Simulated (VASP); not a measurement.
# HfOs (Fm-3m) in VASP: further runs, part 2 of 2

VASP 6.6.1. Earlier steps stand in the parts before.

### Step 4. Relaxation of cell and atoms, PBE

The input, INCAR:

```
SYSTEM = HfOs
ALGO     = Normal         ! electronic algorithm
EDIFF    = 1E-7           ! SCF threshold, eV
EDIFFG   = -0.04          ! ionic threshold
ENCUT    = 600            ! plane-wave cutoff, eV
GGA      = PE             ! functional
GGA_COMPAT= .FALSE.      
IBRION   = 2              ! ionic algorithm
ISIF     = 3              ! what is computed and relaxed
ISMEAR   = 0              ! smearing method
LASPH    = .TRUE.         ! aspherical terms in the spheres
LCHARG   = .FALSE.        ! write CHGCAR
LREAL    = .FALSE.        ! projectors in reciprocal space
LWAVE    = .FALSE.        ! write WAVECAR
NELM     = 120            ! most SCF steps
NELMIN   = 4            
NSW      = 90             ! ionic steps
PREC     = Accurate       ! precision mode
SIGMA    = 0.1            ! smearing width, eV
```

The input, KPOINTS:

```
k-points
0
G
  6 6 6
  0 0 0
```

The input, POSCAR:

```
HfOs
1.0
    0.0000000000      2.6473038200      2.6473038200
    2.6473038200      0.0000000000      2.6473038200
    2.6473038200      2.6473038200      0.0000000000
Hf Os
1 1
Direct
    0.0000000000      0.0000000000      0.0000000000
    0.5000000000      0.5000000000      0.5000000000
```

Potentials or basis: VASP PAW PBE potentials, release 64 (Hf_pv, Os).

Run with:

```
$ cat potpaw_PBE.64/Hf_pv/POTCAR potpaw_PBE.64/Os/POTCAR > POTCAR
$ mpirun -np 1 vasp_std > vasp.out
```

OUTCAR:

```text
SYSTEM = HfOs
   EDIFF = 1E-7
   EDIFFG = -0.04
   ENCUT = 600
   GGA = PE
   IBRION = 2
   ISIF = 3
   ISMEAR = 0
   LASPH = .TRUE.
   LREAL = .FALSE.
   NELM = 120
   NELMIN = 4
   NSW = 90
   PREC = Accurate

 ion  position               nearest neighbor table
   1  0.000  0.000  0.000-   2 2.65   2 2.65   2 2.65   2 2.65   2 2.65   2 2.65
   2  0.500  0.500  0.500-   1 2.65   1 2.65   1 2.65   1 2.65   1 2.65   1 2.65

  LATTYP: Found a face centered cubic cell.
 ALAT       =     5.2946076400

  Lattice vectors:

 A1 = (   0.0000000000,   2.6473038200,   2.6473038200)
 A2 = (   2.6473038200,   0.0000000000,   2.6473038200)
 A3 = (   2.6473038200,   2.6473038200,   0.0000000000)

Analysis of symmetry for initial positions (statically):
=====================================================================
 Subroutine PRICEL returns:
 Original cell was already a primitive cell.

 Routine SETGRP: Setting up the symmetry group for a
 face centered cubic supercell.

 Subroutine GETGRP returns: Found 48 space group operations
 (whereof 48 operations were pure point group operations)
 out of a pool of 48 trial point group operations.

The static configuration has the point symmetry O_h .

Analysis of symmetry for dynamics (positions and initial velocities):
=====================================================================
[... 147 lines left out ...]
  ext. energy  EPLUGINS =         0.00000000
  ---------------------------------------------------
  free energy    TOTEN  =       -20.48222766 eV

  energy without entropy =      -20.46799989  energy(sigma->0) =      -20.47511377

------------------------ aborting loop because EDIFF is reached ----------------------------------------

  FORCE on cell =-STRESS in cart. coord.  units (eV):
  Direction    XX          YY          ZZ          XY          YZ          ZX
  --------------------------------------------------------------------------------------
  -------------------------------------------------------------------------------------
  Total        2.2780591      2.2780591      2.2780591      0.0000000     -0.0000000      0.0000000
  in kB       98.3635567     98.3635567     98.3635567      0.0000000     -0.0000000      0.0000000
  external PRESSURE =      98.3635567 kB  Pullay stress =       0.0000000 kB
[... 59 lines left out ...]
--------------------------------------- Ionic step        3  -------------------------------------------

 number of electron      18.0000000 magnetization

 Free energy of the ion-electron system (eV)
  ---------------------------------------------------
  ext. energy  EPLUGINS =         0.00000000
  ---------------------------------------------------
  free energy    TOTEN  =       -20.54206362 eV

  energy without entropy =      -20.52719128  energy(sigma->0) =      -20.53462745

 E-fermi :   5.1492     XC(G=0): -11.8727

 val. band max:        4.9693608516   @ k =   0.5000   0.3333   0.0000
 cond. band min:       5.1619372724   @ k =   0.5000   0.5000   0.0000
 fundamental gap:      0.1925764208
 Fermi energy:         5.1492294480

 k-point     1 :       0.0000    0.0000    0.0000
  band No.  band energies     occupation
      1     -25.0349      2.00000
      2     -25.0349      2.00000
      3     -25.0349      2.00000
      4      -2.3666      2.00000
      5       1.7953      2.00000
      6       1.7953      2.00000
      7       2.1584      2.00000
      8       2.1584      2.00000
      9       2.1584      2.00000
     10      10.5431      0.00000
     11      10.5431      0.00000
     12      10.5431      0.00000
     13      13.2778      0.00000
[... 267 lines left out ...]
  FREE ENERGIE OF THE ION-ELECTRON SYSTEM (eV)
  ---------------------------------------------------
  free  energy   TOTEN  =       -20.5420636170 eV

  energy  without entropy=      -20.5271912788  energy(sigma->0) =      -20.53462745

 reached required accuracy - stopping structural energy minimisation
```

OSZICAR:

```text
N       E                     dE             d eps       ncg     rms          rms(c)
DAV:   1     0.854001770166E+02    0.85400E+02   -0.10376E+04   416   0.147E+03
DAV:   2    -0.155537443713E+02   -0.10095E+03   -0.92843E+02   476   0.362E+02
DAV:   3    -0.209071967897E+02   -0.53535E+01   -0.47968E+01   541   0.568E+01
[... 30 lines left out ...]
DAV:   6    -0.205420979167E+02    0.44506E-02   -0.20342E-02   621   0.914E-01    0.158E-01
DAV:   7    -0.205420736989E+02    0.24218E-04   -0.66887E-04   584   0.201E-01    0.128E-01
DAV:   8    -0.205420640601E+02    0.96388E-05   -0.94895E-05   619   0.680E-02    0.654E-03
DAV:   9    -0.205420635515E+02    0.50855E-06   -0.35980E-06   550   0.160E-02    0.333E-03
DAV:  10    -0.205420636170E+02   -0.65484E-07   -0.30278E-07   365   0.413E-03
   3 F= -.20542064E+02 E0= -.20534627E+02  d E =-.598360E-01
```

Wall time 60 s (1 thread of Intel Xeon 8259CL, shared host); peak memory 0.18 GiB.

What came out:

```
Free energy                           : -20.5421 eV
Relaxed volume                        : 19.61 Å³/atom
Relaxed cell                          : a = 3.814 Å, b = 3.814 Å, c = 3.814 Å, α = 60.00°, β = 60.00°, γ = 60.00°
Space group after relaxing (to 0.1 Å) : Fm-3m (No. 225)
Energy gained by relaxing             : 29.9 meV/atom
Ionic steps                           : 3
Pressure after relaxing               : -0.3 GPa
Band gap on the k mesh                : zero (bands 9 and 10 overlap by 0.06 eV)
```

Step by step:
```
step  energy change (eV)  largest force (eV/Å)  pressure (GPa)  volume (Å³)
   1              0.0000                0.0000            9.84        37.11
   2              0.1497                0.0000          -13.85        43.56
   3             -0.0598                0.0000           -0.30        39.23
```

Final structure:
```
CELL_PARAMETERS angstrom
0.00000 2.69683 2.69683
2.69683 0.00000 2.69683
2.69683 2.69683 0.00000
ATOMIC_POSITIONS crystal
Hf 0.00000 0.00000 0.00000
Os 0.50000 0.50000 0.50000
```

Levels at points of the mesh, in eV from the Fermi level:
```
           k point  band 7  band 8  band 9  band 10  band 11  band 12
(0.00, 0.00, 0.00)   -2.99   -2.99   -2.99     5.39     5.39     5.39
(0.50, 0.00, 0.00)   -1.37   -0.24   -0.24     0.59     0.76     0.76
(0.50, 0.50, 0.00)   -2.18    0.01    0.07     0.07     4.31     4.31
```

Caveat: spin-orbit coupling is left out, which moves the levels of the heavy elements.

### Step 5. Single point, PBE, collinear spin

This run uses another cell than the first one, of 19.67 Å³/atom.

The input, INCAR:

```
SYSTEM = HfOs
PREC = Accurate
ENCUT = 600
EDIFF = 1E-6
ISMEAR = 0
SIGMA = 0.1
LREAL = .FALSE.
LASPH = .TRUE.
NELM = 200
ALGO = Normal
ISIF = 2
LWAVE = .FALSE.
LCHARG = .FALSE.
ISPIN = 2
MAGMOM = 0 1
LORBIT = 11
LMAXMIX = 4
GGA = PE
NBANDS = 20
GGA_COMPAT = .FALSE.
```

The input, KPOINTS:

```
regular mesh
0
G
  6 6 6
  0 0 0
```

The input, POSCAR:

```
HfOs
1.0
    0.0000000000      2.6995762751      2.6995762751
    2.6995762751      0.0000000000      2.6995762751
    2.6995762751      2.6995762751      0.0000000000
Hf Os
1 1
Direct
    0.0000000000      0.0000000000      0.0000000000
    0.5000000000      0.5000000000      0.5000000000
```

Potentials or basis: VASP PAW PBE potentials, release 64 (Hf_pv, Os).

Run with:

```
$ cat potpaw_PBE.64/Hf_pv/POTCAR potpaw_PBE.64/Os/POTCAR > POTCAR
$ mpirun -np 1 vasp_std > vasp.out
```

OUTCAR:

```text
SYSTEM = HfOs
   PREC = Accurate
   ENCUT = 600
   EDIFF = 1E-6
   ISMEAR = 0
   LREAL = .FALSE.
   LASPH = .TRUE.
   NELM = 200
   ISIF = 2
   ISPIN = 2
   LORBIT = 11
   GGA = PE

 ion  position               nearest neighbor table
   1  0.000  0.000  0.000-   2 2.70   2 2.70   2 2.70   2 2.70   2 2.70   2 2.70
   2  0.500  0.500  0.500-   1 2.70   1 2.70   1 2.70   1 2.70   1 2.70   1 2.70

  LATTYP: Found a face centered cubic cell.
 ALAT       =     5.3991525502

  Lattice vectors:

 A1 = (   0.0000000000,   2.6995762751,   2.6995762751)
 A2 = (   2.6995762751,   0.0000000000,   2.6995762751)
 A3 = (   2.6995762751,   2.6995762751,   0.0000000000)

Analysis of symmetry for initial positions (statically):
=====================================================================
 Subroutine PRICEL returns:
 Original cell was already a primitive cell.

 Routine SETGRP: Setting up the symmetry group for a
 face centered cubic supercell.

 Subroutine GETGRP returns: Found 48 space group operations
 (whereof 48 operations were pure point group operations)
[... 915 lines left out ...]
     19      19.7901      0.00000
     20      21.1175      0.00000

------------------------ aborting loop because EDIFF is reached ----------------------------------------

  FORCE on cell =-STRESS in cart. coord.  units (eV):
  Direction    XX          YY          ZZ          XY          YZ          ZX
  --------------------------------------------------------------------------------------
  -------------------------------------------------------------------------------------
  Total       -0.1913302     -0.1913302     -0.1913302      0.0000000      0.0000000     -0.0000000
  in kB       -7.7907152     -7.7907152     -7.7907152      0.0000000      0.0000000     -0.0000000
  external PRESSURE =      -7.7907152 kB  Pullay stress =       0.0000000 kB

 VOLUME and BASIS-vectors are now :
 -----------------------------------------------------------------------------
  energy-cutoff  :      600.00
  volume of cell :       39.35
      direct lattice vectors                 reciprocal lattice vectors
     0.000000000  2.699576275  2.699576275    -0.185214252  0.185214252  0.185214252
     2.699576275  0.000000000  2.699576275     0.185214252 -0.185214252  0.185214252
     2.699576275  2.699576275  0.000000000     0.185214252  0.185214252 -0.185214252

 POSITION                                       TOTAL-FORCE (eV/Angst)
 -----------------------------------------------------------------------------------
      0.00000      0.00000      0.00000         0.000000     -0.000000     -0.000000
      2.69958      2.69958      2.69958        -0.000000      0.000000      0.000000
 -----------------------------------------------------------------------------------
    total drift:                                0.000000     -0.000000     -0.000000

  FREE ENERGIE OF THE ION-ELECTRON SYSTEM (eV)
  ---------------------------------------------------
  free  energy   TOTEN  =       -20.5421055400 eV

  energy  without entropy=      -20.5271826683  energy(sigma->0) =      -20.53464410

 total charge

# of ion       s       p       d       tot
------------------------------------------
    1        0.399   6.431   1.621   8.450
    2        0.752   0.296   6.282   7.330
--------------------------------------------------
tot          1.150   6.727   7.903  15.780

 magnetization (x)

# of ion       s       p       d       tot
------------------------------------------
    1       -0.000   0.000  -0.000  -0.000
    2        0.000   0.000   0.001   0.001
--------------------------------------------------
tot          0.000   0.000   0.001   0.001
```

OSZICAR:

```text
N       E                     dE             d eps       ncg     rms          rms(c)
DAV:   1     0.863029363536E+02    0.86303E+02   -0.90999E+03  1280   0.917E+02
DAV:   2    -0.160346930395E+02   -0.10234E+03   -0.88936E+02  1340   0.252E+02
DAV:   3    -0.210527437848E+02   -0.50181E+01   -0.48423E+01  1600   0.432E+01
DAV:   4    -0.210953149679E+02   -0.42571E-01   -0.42489E-01  1504   0.450E+00
DAV:   5    -0.210955705437E+02   -0.25558E-03   -0.25556E-03  1608   0.342E-01    0.492E+01
DAV:   6    -0.206773426230E+02    0.41823E+00   -0.31895E-01  1540   0.349E+00    0.311E+01
DAV:   7    -0.205970652735E+02    0.80277E-01   -0.67378E-01  1436   0.518E+00    0.560E+00
DAV:   8    -0.205464872722E+02    0.50578E-01   -0.18652E-01  1724   0.231E+00    0.145E+00
DAV:   9    -0.205424767031E+02    0.40106E-02   -0.26139E-02  1556   0.974E-01    0.970E-01
DAV:  10    -0.205419439113E+02    0.53279E-03   -0.37003E-03  1516   0.370E-01    0.292E-01
DAV:  11    -0.205420325903E+02   -0.88679E-04   -0.57131E-04  1572   0.123E-01    0.703E-02
DAV:  12    -0.205420859739E+02   -0.53384E-04   -0.80454E-05  1644   0.474E-02    0.511E-02
DAV:  13    -0.205421058179E+02   -0.19844E-04   -0.62150E-05  1584   0.304E-02    0.333E-02
DAV:  14    -0.205421055400E+02    0.27786E-06   -0.33478E-06  1308   0.104E-02
   1 F= -.20542106E+02 E0= -.20534644E+02  d E =-.149229E-01  mag=     0.0014
```

stdout:

```text
POSCAR found type information on POSCAR HfOs
 POSCAR found :  2 types and       2 ions
 scaLAPACK will be used
 LDA part: xc-table for (Slater+PW92), standard interpolation
 POSCAR, INCAR and KPOINTS ok, starting setup
 FFT: planning ... GRIDC
 FFT: planning ... GRID_SOFT
 FFT: planning ... GRID
 WAVECAR not read
 entering main loop
```

Wall time 44 s (1 thread of Intel Xeon 8259CL, shared host); peak memory 0.21 GiB.

Results:

| Property | Result |
| --- | --- |
| Free energy | -20.5421 eV |
| Pressure | -0.8 GPa |
| Band gap on the k mesh | zero (filled and empty bands overlap) |
| Net moment | 0.00 μB per cell |
| Valence electrons inside the program's atomic spheres | Hf 8.45; Os 7.33 |

Caveat: spin-orbit coupling is left out, which moves the levels of the heavy elements.

### Step 6. Summary

```csv
task,spin,cell,gap on the mesh (eV),pressure (GPa)
single point,off,"a = 3.744 Å, angles 60.0°, 2 atoms",none,9.8
single point,off,"a = 3.818 Å, angles 60.0°, 2 atoms",none,-0.8
relaxation of cell and atoms,off,"relaxed from a = 3.744 Å, angles 60.0°, 2 atoms",none,-0.3
single point,collinear,"a = 3.818 Å, angles 60.0°, 2 atoms",none,-0.8
```

Alike in all rows: level PBE; potentials or basis VASP PAW PBE potentials, release 64 (Hf_pv, Os); k mesh 6 × 6 × 6; cutoff (eV) 600; smearing gaussian 0.1 eV.

Caveats: spin-orbit coupling is left out, which moves the levels of the heavy elements; the cell stands under pressure (at least some runs).

Absolute energies hang on the potentials; compare differences alone.

The gap in the log of VASP goes by the Fermi energy; the results here count the filled bands.